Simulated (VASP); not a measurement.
## Band-edge properties of PtSe2

Wanted: where the band edges of PtSe2 lie, how heavy the carriers are and how strain moves the gap. The cell is generated by rule, not measured, and may not be a known phase.

Method: PBE; plane waves and PAW (Pt, Se), in the first sound run; inputs show where later runs differ, in VASP 6.6.1.

The structure was built from a prototype and need not be the compound's stable phase.

### 1. Starting point

Symmetry: Fm-3m, No. 225, cubic system. Conventional cell: a = 6.557 Å, b = 6.557 Å, c = 6.557 Å, α = 90.00°, β = 90.00°, γ = 90.00°. Pt has 8 Se at 2.84 Å nearest. Nearest to Se lie 4 Pt at 2.84 Å. Farther neighbours and most contacts between anions are not listed.

Structure file:

```xyz
3
Lattice="0.0000 3.2784 3.2784 3.2784 0.0000 3.2784 3.2784 3.2784 0.0000" Properties=species:S:1:pos:R:3 pbc="T T T"
Pt    0.0000    0.0000    0.0000
Se    1.6392    1.6392    1.6392
Se    4.9176    4.9176    4.9176
```

### 2. Relaxation of the atoms

The cell is kept as given; the atoms are relaxed first, so that no residual force shifts the band edges.

INCAR reads:

```
SYSTEM = PtSe2
PREC = Accurate
ENCUT = 400
EDIFF = 1E-06
NELM = 100
ISMEAR = 0
SIGMA = 0.02
LREAL = .FALSE.
ALGO = Normal
GGA = PE
NBANDS = 17
LASPH = .TRUE.
LORBIT = 11
LWAVE = .FALSE.
LCHARG = .FALSE.
KPAR = 4
IBRION = 2
NSW = 40
ISIF = 2
EDIFFG = -0.005
```

POSCAR reads:

```
PtSe2
1.0
    0.0000000000      3.2784300000      3.2784300000
    3.2784300000      0.0000000000      3.2784300000
    3.2784300000      3.2784300000      0.0000000000
Pt Se
1 2
Direct
    0.0000000000      0.0000000000      0.0000000000
    0.2500000000      0.2500000000      0.2500000000
    0.7500000000      0.7500000000      0.7500000000
```

KPOINTS reads:

```
Automatic mesh
0
Gamma
8 8 8
0 0 0
```

The projector-augmented-wave data sets are Pt and Se (PBE family, release 64).

The run is started by

```
$ mpirun -np 4 vasp_std
```

Output:

```text
[banner, memory and clock lines left out]
running    4 mpi-ranks, on    1 nodes
 distrk:  each k-point on    1 cores,    4 groups
 distr:  one band on    1 cores,    1 groups

 POSCAR found type information on POSCAR PtSe
 POSCAR found :  2 types and       3 ions
 LDA part: xc-table for (Slater+PW92), standard interpolation
 POSCAR, INCAR and KPOINTS ok, starting setup
 FFT: planning ... GRIDC
 FFT: planning ... GRID_SOFT
 FFT: planning ... GRID
 WAVECAR not read
 entering main loop
       N       E                     dE             d eps       ncg     rms          rms(c)
DAV:   1     0.866367052951E+02    0.86637E+02   -0.85319E+03  1026   0.898E+02
DAV:   2    -0.886386564128E+01   -0.95501E+02   -0.92958E+02  1252   0.185E+02
DAV:   3    -0.129417950208E+02   -0.40779E+01   -0.40005E+01  1143   0.384E+01
DAV:   4    -0.129791871076E+02   -0.37392E-01   -0.37363E-01  1250   0.387E+00
DAV:   5    -0.129797207456E+02   -0.53364E-03   -0.53362E-03  1130   0.412E-01    0.850E+00
DAV:   6    -0.129842275324E+02   -0.45068E-02   -0.53020E+00  1004   0.167E+01    0.818E+00
DAV:   7    -0.125360685472E+02    0.44816E+00   -0.10783E+00  1015   0.913E+00    0.357E+00
DAV:   8    -0.125514395313E+02   -0.15371E-01   -0.25698E-01  1025   0.307E+00    0.133E+00
DAV:   9    -0.125272912817E+02    0.24148E-01   -0.69855E-02  1038   0.208E+00    0.435E-01
DAV:  10    -0.125316162033E+02   -0.43249E-02   -0.91805E-03  1098   0.730E-01    0.482E-01
DAV:  11    -0.125269658899E+02    0.46503E-02   -0.10380E-02  1086   0.786E-01    0.441E-02
DAV:  12    -0.125270767651E+02   -0.11088E-03   -0.12140E-03  1102   0.212E-01    0.752E-02
DAV:  13    -0.125270692882E+02    0.74769E-05   -0.98169E-06  1214   0.234E-02    0.709E-02
DAV:  14    -0.125270830189E+02   -0.13731E-04   -0.34919E-05  1045   0.380E-02    0.747E-02
DAV:  15    -0.125270335864E+02    0.49432E-04   -0.12298E-04  1016   0.779E-02    0.354E-02
DAV:  16    -0.125270314961E+02    0.20903E-05   -0.91834E-06  1212   0.203E-02    0.300E-02
DAV:  17    -0.125270253488E+02    0.61473E-05   -0.27460E-05  1001   0.363E-02    0.462E-03
DAV:  18    -0.125270255408E+02   -0.19204E-06   -0.59203E-07   516   0.490E-03
   1 F= -.12527026E+02 E0= -.12525942E+02  d E =-.125270E+02
 curvature:   0.00 expect dE= 0.000E+00 dE for cont linesearch  0.000E+00
 trial: gam= 0.00000 g(F)=  0.329E-46 g(S)=  0.000E+00 ort = 0.000E+00 (trialstep = 0.100E+01)
 search vector abs. value=  0.100E-09
 reached required accuracy - stopping structural energy minimisation
```

The job ended after 22 s (4 MPI ranks of AMD EPYC 7R43, shared host; peak memory 0.57 GiB).

The logs omit lines about the potential files and the build; timing stands in the text.

From OUTCAR (step 2):

```text
ion  position               nearest neighbor table
   1  0.000  0.000  0.000-   3 2.84   3 2.84   3 2.84   2 2.84   3 2.84   2 2.84   2 2.84   2 2.84

  LATTYP: Found a face centered cubic cell.
 ALAT       =     6.5568600000

 Subroutine GETGRP returns: Found 48 space group operations
 (whereof 48 operations were pure point group operations)

The static configuration has the point symmetry O_h .

 Found     29 irreducible k-points:

   k-points           NKPTS =     29   k-points in BZ     NKDIM =     29   number of bands    NBANDS=     17

   dimension x,y,z NGX =    30 NGY =   30 NGZ =   30
   dimension x,y,z NGXF=    60 NGYF=   60 NGZF=   60

   ENCUT  =  400.0 eV  29.40 Ry    5.42 a.u.   7.56  7.56  7.56*2*pi/ulx,y,z

   NELECT =      22.0000    total number of electrons

 k-points in reciprocal lattice and weights: Automatic mesh
   0.00000000  0.00000000  0.00000000       0.002
   0.12500000  0.00000000  0.00000000       0.016
   0.25000000  0.00000000  0.00000000       0.016
   0.37500000  0.00000000  0.00000000       0.016
   0.50000000  0.00000000  0.00000000       0.008
   0.12500000  0.12500000  0.00000000       0.012
   0.25000000  0.12500000  0.00000000       0.047
   0.37500000  0.12500000  0.00000000       0.047
   0.50000000  0.12500000  0.00000000       0.047
[...]
-0.37500000  0.50000000  0.12500000       0.023
  -0.25000000  0.50000000  0.25000000       0.012

 average (electrostatic) potential at core
       1 -69.3356       2 -54.5931       3 -54.5931

 E-fermi :   5.1171

 k-point     1 :       0.0000    0.0000    0.0000
  band No.  band energies     occupation
    ...
      9       3.9679      2.00000
     10       3.9679      2.00000
     11       5.1022      1.70858
     12       5.1022      1.70857
     13       5.1022      1.70857
     14       5.9827      0.00000
     15       8.8152      0.00000
     16       8.8152      0.00000
     17       8.8152      0.00000

 k-point     2 :       0.1250    0.0000    0.0000
  band No.  band energies     occupation
    ...
      9       3.7806      2.00000
     10       3.7806      2.00000
     11       4.8204      2.00000
     12       5.0869      1.96727
     13       5.0869      1.96727
     14       6.8183      0.00000
     15       9.1899      0.00000
     16       9.1899      0.00000
     17       9.2404      0.00000

 k-point     3 :       0.2500    0.0000    0.0000
  band No.  band energies     occupation
    ...
      7       1.7040      2.00000
      8       1.7040      2.00000
      9       3.2447      2.00000
     10       3.2447      2.00000
     11       4.0937      2.00000
     12       5.1294      0.38802
     13       5.1294      0.38801
     14       7.7476      0.00000
     15      10.1438      0.00000
     16      10.1438      0.00000
    ...

  Total       -4.3909053     -4.3909053     -4.3909053      0.0000000     -0.0000000      0.0000000
  in kB      -99.8244476    -99.8244476    -99.8244476      0.0000000     -0.0000000      0.0000000
  external PRESSURE =     -99.8244476 kB  Pullay stress =       0.0000000 kB

  energy-cutoff  :      400.00
  volume of cell :       70.47
      direct lattice vectors                 reciprocal lattice vectors
     0.000000000  3.278430000  3.278430000    -0.152512026  0.152512026  0.152512026
     3.278430000  0.000000000  3.278430000     0.152512026 -0.152512026  0.152512026
     3.278430000  3.278430000  0.000000000     0.152512026  0.152512026 -0.152512026

 POSITION                                       TOTAL-FORCE (eV/Angst)
 -----------------------------------------------------------------------------------
      0.00000      0.00000      0.00000        -0.000000      0.000000      0.000000
      1.63922      1.63922      1.63922         0.000000     -0.000000      0.000000
      4.91765      4.91765      4.91765        -0.000000      0.000000     -0.000000
 -----------------------------------------------------------------------------------
    total drift:                                0.000000     -0.000000     -0.000000

  FREE ENERGIE OF THE ION-ELECTRON SYSTEM (eV)
  ---------------------------------------------------
  free  energy   TOTEN  =       -12.5270255408 eV

  energy  without entropy=      -12.5248592458  energy(sigma->0) =      -12.52594239

 reached required accuracy - stopping structural energy minimisation

 total charge
# of ion       s       p       d       tot
------------------------------------------
    1        0.503   0.383   8.006   8.893
    2        1.535   2.039   0.041   3.615
    3        1.535   2.039   0.041   3.615
--------------------------------------------------
tot          3.573   4.461   8.089  16.123

[... 3 further parts left out ...]
```

The run keeps the 48 symmetry operations of its start, so it cannot find a distortion of lower symmetry.

The forces vanish from the start, and no atom moves.

Numbers from this step:

* SCF cycles: 18
* electrons: 22
* bands: 17
* irreducible k-points: 29
* symmetry operations: 48
* free energy (TOTEN): -12.53 eV
* energy at zero smearing: -12.53 eV
* Fermi energy: 5.117 eV
* pressure: -9.982 GPa
* metallic: yes

### 3. Bands on a dense mesh

A dense even mesh and a path are solved together, since either alone can miss a band edge.

Edit INCAR of step 2 so:

```diff
@@ -10,3 +10,3 @@
 GGA = PE
-NBANDS = 17
+NBANDS = 24
 LASPH = .TRUE.
@@ -16,5 +16,2 @@
 KPAR = 4
-IBRION = 2
-NSW = 40
 ISIF = 2
-EDIFFG = -0.005
```

POSCAR is that of step 2.

KPOINTS reads:

```
Automatic mesh
0
Gamma
10 10 10
0 0 0
```

KPOINTS_OPT reads:

```
Line mode
24
Line-mode
Reciprocal
  0.00000000   0.00000000   0.00000000 GAMMA
  0.50000000   0.00000000   0.50000000 X

  0.50000000   0.00000000   0.50000000 X
  0.50000000   0.25000000   0.75000000 W

  0.50000000   0.25000000   0.75000000 W
  0.37500000   0.37500000   0.75000000 K

  0.37500000   0.37500000   0.75000000 K
  0.00000000   0.00000000   0.00000000 GAMMA

  0.00000000   0.00000000   0.00000000 GAMMA
  0.50000000   0.50000000   0.50000000 L

  0.50000000   0.50000000   0.50000000 L
  0.62500000   0.25000000   0.62500000 U

  0.62500000   0.25000000   0.62500000 U
  0.50000000   0.25000000   0.75000000 W

  0.50000000   0.25000000   0.75000000 W
  0.50000000   0.50000000   0.50000000 L

  0.50000000   0.50000000   0.50000000 L
  0.37500000   0.37500000   0.75000000 K

  0.62500000   0.25000000   0.62500000 U
  0.50000000   0.00000000   0.50000000 X
```

The run is started by

```
$ mpirun -np 4 vasp_std
```

Output:

```text
[... set-up lines as in an earlier step ...]
 entering main loop
       N       E                     dE             d eps       ncg     rms          rms(c)
DAV:   1     0.869250782117E+02    0.86925E+02   -0.79579E+03  2288   0.635E+02
DAV:   2    -0.884249220712E+01   -0.95768E+02   -0.90821E+02  2800   0.150E+02
DAV:   3    -0.129646585584E+02   -0.41222E+01   -0.40811E+01  2800   0.298E+01
DAV:   4    -0.129922131764E+02   -0.27555E-01   -0.27552E-01  2624   0.275E+00
DAV:   5    -0.129926113710E+02   -0.39819E-03   -0.39819E-03  2880   0.331E-01    0.850E+00
DAV:   6    -0.129994909309E+02   -0.68796E-02   -0.41144E+00  2368   0.120E+01    0.827E+00
DAV:   7    -0.125484424400E+02    0.45105E+00   -0.85401E-01  2344   0.643E+00    0.354E+00
DAV:   8    -0.125541468970E+02   -0.57045E-02   -0.14852E-01  2480   0.187E+00    0.111E+00
DAV:   9    -0.125376885435E+02    0.16458E-01   -0.43456E-02  2456   0.128E+00    0.442E-01
DAV:  10    -0.125422954254E+02   -0.46069E-02   -0.87382E-03  2600   0.563E-01    0.559E-01
DAV:  11    -0.125377521496E+02    0.45433E-02   -0.10235E-02  2384   0.609E-01    0.580E-02
DAV:  12    -0.125378124359E+02   -0.60286E-04   -0.85454E-04  2880   0.133E-01    0.901E-02
DAV:  13    -0.125377748412E+02    0.37595E-04   -0.10446E-05  2512   0.196E-02    0.774E-02
DAV:  14    -0.125376907487E+02    0.84093E-04   -0.13670E-04  2464   0.654E-02    0.121E-02
DAV:  15    -0.125376908935E+02   -0.14483E-06   -0.28055E-05  2720   0.253E-02    0.137E-02
DAV:  16    -0.125376901265E+02    0.76705E-06   -0.44884E-07  1928   0.374E-03
   1 F= -.12537690E+02 E0= -.12536811E+02  d E =-.175861E-02
 Start KPOINTS_OPT (optional k-point list driver)
k-point batch [1-47\240]
       N       E                     dE             ncg
DAV:   1     0.444162624671E+04   -0.17586E+05     2296
DAV:   2    -0.423015460224E+02   -0.44839E+04     2880
DAV:   3    -0.228407348346E+03   -0.18611E+03     2744
DAV:   4    -0.229732659350E+03   -0.13253E+01     2672
DAV:   5    -0.229754582850E+03   -0.21923E-01     2824
DAV:   6    -0.229755134857E+03   -0.55201E-03     2696
DAV:   7    -0.229755150186E+03   -0.15330E-04     2800
DAV:   8    -0.229755150557E+03   -0.37027E-06     1872
[...]
k-point batch [236-240\240]
       N       E                     dE             ncg
DAV:   1     0.251246696314E+05   -0.24984E+04      256
DAV:   2     0.246686191258E+05   -0.45605E+03      296
DAV:   3     0.246513978694E+05   -0.17221E+02      304
DAV:   4     0.246512800611E+05   -0.11781E+00      272
DAV:   5     0.246512780218E+05   -0.20393E-02      296
DAV:   6     0.246512779688E+05   -0.52998E-04      288
DAV:   7     0.246512779673E+05   -0.15315E-05      304
DAV:   8     0.246512779672E+05   -0.37740E-07      176
```

Elapsed: 1.7 min, on 4 MPI ranks; peak memory 0.77 GiB; 6.6 min of CPU time.

Parts of OUTCAR (step 3):

```text
The static configuration has the point symmetry O_h .

 Found     47 irreducible k-points:

   k-points           NKPTS =     47   k-points in BZ     NKDIM =     47   number of bands    NBANDS=     24

   NELECT =      22.0000    total number of electrons

 E-fermi :   5.1166

 k-point     1 :       0.0000    0.0000    0.0000
  band No.  band energies     occupation
    ...
      9       3.9660      2.00000
     10       3.9660      2.00000
     11       5.1018      1.70659
     12       5.1018      1.70658
     13       5.1018      1.70658
     14       5.9823      0.00000
     15       8.8150      0.00000
     16       8.8150      0.00000
     17       8.8150      0.00000
     18      12.5210      0.00000
    ...

 k-point     2 :       0.1000    0.0000    0.0000
  band No.  band energies     occupation
    ...
      9       3.8474      2.00000
     10       3.8474      2.00000
     11       4.9284      2.00000
     12       5.0879      1.95781
     13       5.0879      1.95781
     14       6.5914      0.00000
     15       9.0592      0.00000
     16       9.0592      0.00000
     17       9.0827      0.00000
     18      13.0346      0.00000
    ...

  Total       -4.3924452     -4.3924452     -4.3924452      0.0000000      0.0000000      0.0000000
  in kB      -99.8594560    -99.8594560    -99.8594560      0.0000000      0.0000000      0.0000000
  external PRESSURE =     -99.8594560 kB  Pullay stress =       0.0000000 kB

 POSITION                                       TOTAL-FORCE (eV/Angst)
 -----------------------------------------------------------------------------------
      0.00000      0.00000      0.00000         0.000000      0.000000      0.000000
      1.63922      1.63922      1.63922         0.000000      0.000000      0.000000
      4.91765      4.91765      4.91765        -0.000000     -0.000000     -0.000000
 -----------------------------------------------------------------------------------
    total drift:                                0.000000     -0.000000     -0.000000

  FREE ENERGIE OF THE ION-ELECTRON SYSTEM (eV)
  ---------------------------------------------------
  free  energy   TOTEN  =       -12.5376901265 eV

  energy  without entropy=      -12.5359315164  energy(sigma->0) =      -12.53681082

 total charge
# of ion       s       p       d       tot
------------------------------------------
    1        0.503   0.383   8.007   8.893
    2        1.535   2.038   0.041   3.615
    3        1.535   2.038   0.041   3.615
--------------------------------------------------
tot          3.573   4.460   8.090  16.123

[... 6 parts as in an earlier step ...]

[... 6 further parts left out ...]
```

This step gave:

| Item | Value |
| --- | --- |
| SCF cycles | 16 |
| bands | 24 |
| irreducible k-points | 47 |
| free energy (TOTEN) | -12.54 eV |
| energy at zero smearing | -12.54 eV |
| pressure | -9.986 GPa |

The electronic bands at the labelled points (eV, zero at the Fermi level; # counts the bands kept):

| point | #6 | #7 | #8 | #9 | #10 | #11 | #12 | #13 |
| --- | --- | --- | --- | --- | --- | --- | --- | --- |
| Γ | -1.15 | -1.15 | -1.15 | -0.01 | -0.01 | -0.01 | 0.87 | 3.70 |
| 0.48 of the way | -2.78 | -2.39 | -2.39 | 0.07 | 0.26 | 0.26 | 2.02 | 3.96 |
| X | -3.12 | -2.93 | -2.42 | 0.28 | 0.98 | 0.98 | 1.84 | 5.78 |
| 0.52 of the way | -2.99 | -2.70 | -2.20 | -0.07 | 0.11 | 1.16 | 2.16 | 6.41 |
| W | -2.98 | -2.47 | -1.43 | -1.43 | -0.01 | 1.29 | 2.58 | 5.39 |
| 0.48 of the way | -2.96 | -2.57 | -1.85 | -0.96 | 0.10 | 1.11 | 2.49 | 5.74 |
| K | -2.90 | -2.74 | -1.97 | -0.78 | 0.55 | 0.61 | 2.41 | 6.26 |
| 0.48 of the way | -3.10 | -2.45 | -1.87 | -1.01 | 0.02 | 0.25 | 2.62 | 5.17 |
| Γ | -1.15 | -1.15 | -1.15 | -0.01 | -0.01 | -0.01 | 0.87 | 3.70 |
| 0.48 of the way | -3.40 | -1.82 | -1.82 | -0.95 | 0.01 | 0.01 | 2.56 | 4.93 |
| L | -3.16 | -3.09 | -3.09 | -2.33 | 0.11 | 0.11 | 3.72 | 6.36 |
| 0.52 of the way | -2.91 | -2.69 | -2.40 | -1.52 | 0.24 | 0.24 | 3.06 | 6.22 |
| U | -2.90 | -2.74 | -1.97 | -0.78 | 0.55 | 0.61 | 2.41 | 6.26 |
| 0.52 of the way | -2.96 | -2.57 | -1.85 | -0.96 | 0.10 | 1.11 | 2.49 | 5.74 |
| W | -2.98 | -2.47 | -1.43 | -1.43 | -0.01 | 1.29 | 2.58 | 5.39 |
| 0.52 of the way | -2.89 | -2.68 | -2.34 | -1.51 | 0.11 | 0.42 | 3.03 | 6.01 |
| L | -3.16 | -3.09 | -3.09 | -2.33 | 0.11 | 0.11 | 3.72 | 6.36 |
| 0.52 of the way | -2.91 | -2.69 | -2.40 | -1.52 | 0.24 | 0.24 | 3.06 | 6.22 |
| K | -2.90 | -2.74 | -1.97 | -0.78 | 0.55 | 0.61 | 2.41 | 6.26 |
| jump to U | -2.90 | -2.74 | -1.97 | -0.78 | 0.55 | 0.61 | 2.41 | 6.26 |
| 0.48 of the way | -2.97 | -2.88 | -2.30 | 0.06 | 0.72 | 0.83 | 2.01 | 6.35 |
| X | -3.12 | -2.93 | -2.42 | 0.28 | 0.98 | 0.98 | 1.84 | 5.78 |

Of the projections kept (Pt, Se), the largest for each band there; the rest of the weight can lie on other orbitals:

| point | #6 | #7 | #8 | #9 | #10 | #11 | #12 | #13 |
| --- | --- | --- | --- | --- | --- | --- | --- | --- |
| Γ | Se 0.91 | Se 0.91 | Se 0.91 | Pt 0.67 | Pt 0.67 | Pt 0.67 | Pt 0.72 | Pt 0.64 |
| X | Pt 0.98 | Pt 1.00 | Pt 0.94 | Se 1.00 | Se 0.75 | Se 0.75 | Pt 0.74 | Pt 0.53 |
| W | Pt 1.00 | Pt 0.91 | Pt 0.65 | Pt 0.65 | Se 1.00 | Se 0.76 | Pt 0.61 | Pt 0.55 |
| K | Pt 0.97 | Pt 0.94 | Pt 0.84 | Se 0.83 | Se 0.64 | Se 0.82 | Pt 0.64 | Se 0.56 |
| Γ | Se 0.91 | Se 0.91 | Se 0.91 | Pt 0.67 | Pt 0.67 | Pt 0.67 | Pt 0.72 | Pt 0.64 |
| L | Se 0.87 | Pt 0.99 | Pt 0.99 | Pt 0.89 | Pt 0.60 | Pt 0.60 | Pt 0.50 | Se 1.00 |

At -10.0 GPa the cell is away from the equilibrium volume of this level: left free, it would shrink.

(Continued in part 2 of 3.)

[Lines on the potential files, build, host, timing and source positions are cut from VASP's logs without a mark.]

[Logs are printed without paths, hosts, clocks, repeated set-up lines and the standing remarks that a program may print on its own settings, such as how far it seeks lower states.]

[Hosts, paths, dates, database ids (printed as entryN), source tags and the programs' standing remarks are cut or masked in the printed files.]

[In band tables of VASP the shares of atoms and orbitals are scaled to a sum of 1 inside the atoms' spheres.]
